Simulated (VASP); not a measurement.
# Si (P1) in VASP: single point with PBE

Aim: the single point of Si with PBE.

All numbers are computed with VASP 6.6.1; they aren't measurements. Logs are shortened: lines on timing, memory, paths and dates and some standing lists are left out, and cuts for length are marked.

### Step 1. The cell of the first run

The typed cell holds 4 atoms: a = 2.697 Å, b = 4.590 Å, c = 4.947 Å, α = 90.00°, β = 90.01°, γ = 90.00°.

### Step 2. Single point, PBE

INCAR

```
  PREC = Accurate
  ENCUT = 520
  EDIFF = 1E-7
  ISMEAR = 0
  SIGMA = 0.2
  LREAL = F
  LASPH = T
  NELM = 100
  ALGO = Normal
  ISIF = 2
  LWAVE = F
  LCHARG = T
  GGA = PE
  LELF = T
  LVHAR = T
  NBANDS = 16
```

KPOINTS

```
regular mesh
0
Gamma
  8 4 4
```

POSCAR

```
Si
1.0
   -0.0039295375     -2.6970471214      0.0006997792
   -4.5895899378      0.0066764399      0.0011294395
   -0.0010475552     -0.0005301755     -4.9466868239
Si
4
Direct
   -0.1718426859      0.0003215058     -0.0002604599
   -0.3281287631      0.9996229464      0.4997476555
    0.1719940218      0.5003153456      0.0002997786
    0.3279774272      0.4997402022      0.5002130257
```

Potentials or basis: VASP PAW PBE potentials, release 64 (Si).

Launch:

```console
$ cat potpaw_PBE.64/Si/POTCAR > POTCAR
$ mpirun -np 1 vasp_std > vasp.out
```

OUTCAR:

```text
PREC = Accurate
   ENCUT = 520
   EDIFF = 1E-7
   ISMEAR = 0
   LREAL = F
   LASPH = T
   NELM = 100
   ISIF = 2
   GGA = PE

 ion  position               nearest neighbor table
   1  0.828  0.000  1.000-   3 2.48   3 2.48   2 2.51   2 2.51   3 2.90   3 2.90
   2  0.672  1.000  0.500-   4 2.47   4 2.48   1 2.51   1 2.51   4 2.90   4 2.90
   3  0.172  0.500  0.000-   1 2.48   1 2.48   4 2.51   4 2.51   1 2.90   1 2.90
   4  0.328  0.500  0.500-   2 2.47   2 2.48   3 2.51   3 2.51   2 2.90   2 2.90

  LATTYP: Found a triclinic cell.
 ALAT       =     2.6970500748
 B/A-ratio  =     1.9737796773
 C/A-ratio  =     1.8341101670
 COS(alpha) =     0.0000472747
 COS(beta)  =     0.0001519746
 COS(gamma) =     0.5066401348

  Lattice vectors:

 A1 = (  -0.0039295375,  -2.6970471214,   0.0006997792)
 A2 = (   4.5856604003,  -2.7037235613,  -0.0004296603)
 A3 = (   0.0010475552,   0.0005301755,   4.9466868239)

Analysis of symmetry for initial positions (statically):
=====================================================================
 Subroutine PRICEL returns:
 Original cell was already a primitive cell.

 Routine SETGRP: Setting up the symmetry group for a
 triclinic supercell.

 Subroutine GETGRP returns: Found  1 space group operations
 (whereof  1 operations were pure point group operations)
 out of a pool of  2 trial point group operations.

The static configuration has the point symmetry C_1 .

Analysis of symmetry for dynamics (positions and initial velocities):
=====================================================================
 Subroutine PRICEL returns:
 Original cell was already a primitive cell.

 Routine SETGRP: Setting up the symmetry group for a
 triclinic supercell.

 Subroutine GETGRP returns: Found  1 space group operations
 (whereof  1 operations were pure point group operations)
 out of a pool of  2 trial point group operations.

The dynamic configuration has the point symmetry C_1 .

 Subroutine INISYM returns: Found  1 space group operations
 (whereof  1 operations are pure point group operations),
 and found     1 'primitive' translations

----------------------------------------------------------------------------------------

                                     Primitive cell

  volume of cell :      61.2319

  direct lattice vectors                    reciprocal lattice vectors
    -0.003929538 -2.697047121  0.000699779    -0.000539354 -0.370775076  0.000039853
    -4.589589938  0.006676440  0.001129440    -0.217883916  0.000317464  0.000046107
    -0.001047555 -0.000530175 -4.946686824    -0.000049824 -0.000052379 -0.202155494

  length of vectors
     2.697050075  4.589594933  4.946686963     0.370775471  0.217884152  0.202155507

  position of ions in fractional coordinates (direct lattice)
     0.828157314  0.000321506  0.999739540
     0.671871237  0.999622946  0.499747656
     0.171994022  0.500315346  0.000299779
     0.327977427  0.499740202  0.500213026

  ion indices of the primitive-cell ions
   primitive index   ion index
                 1           1
                 2           2
                 3           3
                 4           4

----------------------------------------------------------------------------------------

 KPOINTS: regular mesh

Automatic generation of k-mesh.
 Grid dimensions read from file:
 generate k-points for:    8    4    4

 Generating k-lattice:

  Cartesian coordinates                     Fractional coordinates (reciprocal lattice)
    -0.000067419 -0.046346885  0.000004982     0.125000000 -0.000000000  0.000000000
    -0.054470979  0.000079366  0.000011527     0.000000000  0.250000000  0.000000000
    -0.000012456 -0.000013095 -0.050538874     0.000000000 -0.000000000  0.250000000

  Length of vectors
     0.046346934  0.054471038  0.050538877

  Shift w.r.t. Gamma in fractional coordinates (k-lattice)
     0.000000000  0.000000000  0.000000000

 -----------------------------------------------------------------------------
|                                                                             |
|           W    W    AA    RRRRR   N    N  II  N    N   GGGG   !!!           |
|           W    W   A  A   R    R  NN   N  II  NN   N  G    G  !!!           |
|           W    W  A    A  R    R  N N  N  II  N N  N  G       !!!           |
|           W WW W  AAAAAA  RRRRR   N  N N  II  N  N N  G  GGG   !            |
|           WW  WW  A    A  R   R   N   NN  II  N   NN  G    G                |
|           W    W  A    A  R    R  N    N  II  N    N   GGGG   !!!           |
|                                                                             |
|     Your reciprocal lattice and k-lattice belong to different lattice       |
|     classes:                                                                |
|                                                                             |
|        The reciprocal lattice is simple monoclinic,                         |
|        whereas your k-lattice is triclinic.                                 |
|                                                                             |
|     Results are often still useful ...                                      |
|                                                                             |
 -----------------------------------------------------------------------------

 Subroutine IBZKPT returns following result:
 ===========================================

 Found     68 irreducible k-points:

 Following reciprocal coordinates:
            Coordinates               Weight
  0.000000  0.000000  0.000000      1.000000
  0.125000 -0.000000 -0.000000      2.000000
  0.250000 -0.000000 -0.000000      2.000000
  0.375000 -0.000000  0.000000      2.000000
  0.500000 -0.000000 -0.000000      1.000000
 -0.000000  0.250000 -0.000000      2.000000
[... 16 lines left out ...]
  0.500000  0.000000  0.250000      2.000000
 -0.375000  0.000000  0.250000      2.000000
 [... further k-points ...]
   k-points           NKPTS =     68   k-points in BZ     NKDIM =     68   number of bands    NBANDS=     16
   number of dos      NEDOS =    301   number of ions     NIONS =      4
   total plane-waves  NPLWV =  28800
   dimension x,y,z NGX =    20 NGY =   36 NGZ =   40
   dimension x,y,z NGXF=    40 NGYF=   72 NGZF=   80
   ions per type =               4
   NGX,Y,Z   is equivalent  to a cutoff of  12.33, 13.04, 13.44 a.u.
   NGXF,Y,Z  is equivalent  to a cutoff of  24.66, 26.08, 26.89 a.u.
 SYSTEM =  unknown system
   PREC   = accura    normal or accurate (medium, high low for compatibility)
   ISTART =      0    job   : 0-new  1-cont  2-samecut
   ICHARG =      2    charge: 1-file 2-atom 10-const
   ISPIN  =      1    spin polarized calculation?
   LNONCOLLINEAR =      F non collinear calculations
   LSORBIT =      F    spin-orbit coupling
   LASPH  =      T    aspherical Exc in radial PAW
   ENCUT  =  520.0 eV  38.22 Ry    6.18 a.u.   5.01  8.53  9.20*2*pi/ulx,y,z
   NELM   =    100;   NELMIN=  2; NELMDL= -5     # of ELM steps
   EDIFF  = 0.1E-06   stopping-criterion for ELM
   LREAL  =      F    real-space projection
   EDIFFG = 0.1E-05   stopping-criterion for IOM
   NSW    =      0    number of steps for IOM
   IBRION =     -1    ionic relax: 0-MD 1-quasi-New 2-CG
   NFREE  =      0    steps in history (QN), initial steepest desc. (CG)
   ISIF   =      2    stress and relaxation
   ISYM   =      2    0-nonsym 1-usesym 2-fastsym
   POTIM  = 0.5000    time-step for ionic-motion
   TEBEG  =    0.0;   TEEND  =   0.0 temperature during run
   PSTRESS=    0.0 pullay stress
   NELECT =      16.0000    total number of electrons
   NUPDOWN=      -1.0000    fix difference up-down
   EMIN   =  10.00;   EMAX   =-10.00  energy-range for DOS
   EFERMI =   0.00;   METHOD = LEGACY
   ISMEAR =     0;   SIGMA  =   0.20  broadening in eV -4-tet -1-fermi 0-gaus
   EFERMI_NEDOS =   21; number of points for ismear=-14 and -15
   IALGO  =     38    algorithm
   IMIX   =      4    mixing-type and parameters
     AMIX     =   0.40;   BMIX     =  1.00
     AMIX_MAG =   1.60;   BMIX_MAG =  1.00
  volume/ion in A,a.u.               =      15.31       103.30
  Fermi-wavevector in a.u.,A,eV,Ry     =   1.046620  1.977824 14.903995  1.095413
  Thomas-Fermi vector in A             =   2.181465
   LORBIT       =      0    0 simple, 1 ext, 2 COOP (PROOUT), +10 PAW based schemes
   GGA     = PE    functional components
   LHFCALC =     F    Hartree Fock is set to
   AEXX    =    0.0000 exact exchange contribution
   IVDW    =     0    specifies the selected vdW correction
   LEPSILON=     F    determine dielectric tensor
   LRPA    =     F    only Hartree local field effects (RPA)
 non-spin polarized calculation
 Gauss-broadening in eV      SIGMA  =   0.20
  energy-cutoff  :      520.00
  volume of cell :       61.23
 maximum number of plane-waves:      1670
   NGX = 11   NGY = 17   NGZ = 19

 number of electron      16.0000001 magnetization

 Free energy of the ion-electron system (eV)
  ---------------------------------------------------
  ext. energy  EPLUGINS =         0.00000000
  ---------------------------------------------------
  free energy    TOTEN  =       -20.55532634 eV

  energy without entropy =      -20.53027065  energy(sigma->0) =      -20.54279849

 E-fermi :   9.2753     XC(G=0): -10.8899

 val. band max:        9.2526308242   @ k =   0.3750   0.5000   0.2500
 cond. band min:       9.2882693315   @ k =   0.3750   0.5000  -0.0000
 fundamental gap:      0.0356385073
 Fermi energy:         9.2752880111

 k-point     1 :       0.0000    0.0000    0.0000
  band No.  band energies     occupation
      1      -4.6125      2.00000
      2       0.2700      2.00000
      3       1.6902      2.00000
      4       2.2558      2.00000
      5       2.5877      2.00000
      6       6.3917      2.00000
[... 8 lines left out ...]
     15      18.0864      0.00000
     16      19.1299      0.00000

 k-point     2 :       0.1250   -0.0000   -0.0000
  band No.  band energies     occupation
      1      -4.3034      2.00000
      2       0.5735      2.00000
      3       1.9842      2.00000
      4       2.5435      2.00000
      5       2.8792      2.00000
      6       6.6576      2.00000
[... 8 lines left out ...]
     15      18.4538      0.00000
     16      18.7409      0.00000
[... 387 lines left out ...]
      5       6.8871      2.00000
      6       6.8878      2.00000
[... 8 lines left out ...]
     15      15.4891      0.00000
     16      15.4933      0.00000

 k-point    24 :      -0.3750    0.0000    0.2500
  band No.  band energies     occupation
      1      -1.5001      2.00000
      2       1.2417      2.00000
      3       3.1933      2.00000
      4       5.0607      2.00000
      5       5.4912      2.00000
      6       5.8827      2.00000
[... 8 lines left out ...]
     15      14.1347      0.00000
     16      15.4227      0.00000

 [... further k-points ...]
[... 5 lines left out ...]
  --------------------------------------------------------------------------------------
  -------------------------------------------------------------------------------------
  Total       -0.0742931      0.0004329     -0.0285131      0.0024277      0.0015673      0.0011514
  in kB       -1.9439333      0.0113283     -0.7460658      0.0635226      0.0410097      0.0301280
  external PRESSURE =      -0.8928903 kB  Pullay stress =       0.0000000 kB

 VOLUME and BASIS-vectors are now :
 -----------------------------------------------------------------------------
  energy-cutoff  :      520.00
  volume of cell :       61.23
      direct lattice vectors                 reciprocal lattice vectors
    -0.003929538 -2.697047121  0.000699779    -0.000539354 -0.370775076  0.000039853
    -4.589589938  0.006676440  0.001129440    -0.217883916  0.000317464  0.000046107
    -0.001047555 -0.000530175 -4.946686824    -0.000049824 -0.000052379 -0.202155494

 POSITION                                       TOTAL-FORCE (eV/Angst)
 -----------------------------------------------------------------------------------
     -0.00578     -2.23411     -4.94482         0.003280     -0.003274     -0.001778
     -4.59102     -1.80566     -2.47050        -0.006012      0.003509     -0.002625
     -2.29692     -0.46054     -0.00080         0.002302      0.004071      0.004281
     -2.29542     -0.88150     -2.47360         0.000429     -0.004306      0.000121
 -----------------------------------------------------------------------------------
    total drift:                               -0.000000      0.000000      0.000000

  FREE ENERGIE OF THE ION-ELECTRON SYSTEM (eV)
  ---------------------------------------------------
  free  energy   TOTEN  =       -20.5553263413 eV

  energy  without entropy=      -20.5302706487  energy(sigma->0) =      -20.54279849
```

Run time: 51 s. Hardware: 1 thread of Intel Xeon Platinum 8259CL at 2.50GHz (Skylake/Cascade Lake), shared host; peak memory 0.19 GiB.

What came out:

```yaml
Free_energy: -20.5553 eV
Pressure: -0.1 GPa
Largest_force: 0.007 eV/Å
Band_gap_on_the_k_mesh: zero (band 8 reaches 10.55 eV, above the bottom of band 9 at 7.06 eV)
```

Forces on the atoms (eV/Å):
```
Si   0.003 -0.003 -0.002
Si  -0.006  0.004 -0.003
Si   0.002  0.004  0.004
Si   0.000 -0.004  0.000
```

Stress tensor (GPa, compression positive):
```
-0.19  0.01  0.00
 0.01  0.00  0.00
 0.00  0.00 -0.07
```

Levels at points of the mesh, in eV from the Fermi level:
```csv
k point,band 6,band 7,band 8,band 9,band 10,band 11
"(0.00, 0.00, 0.00)",-2.88,-2.08,-1.84,1.56,4.60,5.53
"(0.50, 0.00, 0.00)",-2.70,-2.70,-2.70,-2.22,-2.22,2.25
"(0.00, 0.50, 0.00)",-5.45,0.81,0.81,4.88,4.88,6.78
"(0.50, 0.50, 0.00)",-2.80,-2.19,-2.19,-2.17,-2.17,1.22
"(0.00, 0.00, 0.50)",-5.39,-0.98,-0.98,4.11,4.12,5.81
"(0.50, 0.00, 0.50)",-1.67,-1.64,-1.64,-1.32,-1.32,0.49
"(0.00, 0.50, 0.50)",0.11,0.11,0.11,2.95,2.95,2.95
"(0.50, 0.50, 0.50)",-5.34,-5.34,-5.34,3.82,3.82,3.82
```
